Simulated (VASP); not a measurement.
A hop in W (bcc): W adatom between hollow sites of the close-packed face, in a supercell of 28 atoms. Nudged elastic band with 3 images between relaxed ends, without a climbing image, so the barrier is a lower bound. Method: PBE GGA, VASP's PBE PAW potentials (set 64) (plane waves; VASP 6.6.1). Settings: PREC = Normal, LREAL = Auto, ISYM = 0, 400 eV cut-off, 2×2×1 Monkhorst-Pack mesh, first-order Methfessel-Paxton smearing of 0.10 eV, potentials W.

The cell holds a wide vacuum, so values per volume refer to the whole cell.

First end (POSCAR):

```
W28
1.0
     9.517349    0.000000    0.000000
     4.758674    6.729782    0.000000
     0.000000    0.000000   20.784938
W
28
Direct
     0.999337    0.000760    0.449804
     0.333246    0.000749    0.449791
     0.665293    0.002791    0.449575
     0.998816    0.335685    0.450893
     0.332672    0.335683    0.449912
     0.664996    0.335681    0.449926
     0.998657    0.670131    0.449800
     0.332559    0.668318    0.449585
     0.664630    0.670126    0.449794
     0.835175    0.336214    0.553096
     0.161977    0.336098    0.553071
     0.498650    0.336077    0.552191
     0.830570    0.672172    0.554765
     0.164352    0.669480    0.554118
     0.499431    0.669535    0.554099
     0.832835    0.002867    0.554063
     0.166505    0.000271    0.554752
     0.497712    0.002835    0.554070
     0.003282    0.995854    0.658989
     0.334173    0.995766    0.658986
     0.660166    0.013044    0.663696
     0.998389    0.336672    0.656141
     0.328376    0.336709    0.658576
     0.668105    0.336871    0.658597
     0.993025    0.678080    0.658882
     0.336039    0.661029    0.663775
     0.662299    0.678039    0.658895
     0.497067    0.339128    0.746095
```

Last end:

```
W28
1.0
     9.517349    0.000000    0.000000
     4.758674    6.729782    0.000000
     0.000000    0.000000   20.784938
W
28
Direct
     0.998372    0.003900    0.449777
     0.332438    0.001818    0.449522
     0.664447    0.003895    0.449761
     0.999266    0.334398    0.449796
     0.333071    0.334456    0.449793
     0.665144    0.336454    0.449550
     0.998725    0.669240    0.450875
     0.332405    0.669334    0.449913
     0.664983    0.669302    0.449923
     0.832851    0.336246    0.554103
     0.166576    0.333540    0.554764
     0.497671    0.336257    0.554092
     0.835153    0.669535    0.553087
     0.161887    0.669533    0.553112
     0.498524    0.669598    0.552137
     0.830477    0.005682    0.554793
     0.164294    0.002882    0.554148
     0.499469    0.002948    0.554132
    -0.006953    1.011217    0.658968
     0.336382    0.993966    0.663751
     0.662355    0.011263    0.658967
     1.003570    0.328793    0.659024
     0.334247    0.328799    0.659046
     0.660195    0.346189    0.663739
     0.998308    0.669870    0.656166
     0.328239    0.669911    0.658510
     0.668466    0.669909    0.658517
     0.497771    0.671063    0.745975
```

Predict the energy profile and the barrier.

| image | path length (Å) | E − E(first end) (eV) |
|---|---|---|
| 0 | 0.00 | 0.000 |
| 1 | 0.75 | 0.388 |
| 2 | 1.50 | 0.957 |
| 3 | 2.26 | 0.362 |
| 4 | 3.01 | 0.000 |
The highest image is number 2 (counting the first end as 0), 1.50 Å along the path. The barrier is 0.96 eV forward and 0.96 eV back; the ends differ by 0.00 eV.

The cell is a thin slab with vacuum, built from W (bcc): W adatom between hollow sites of the close-packed face.
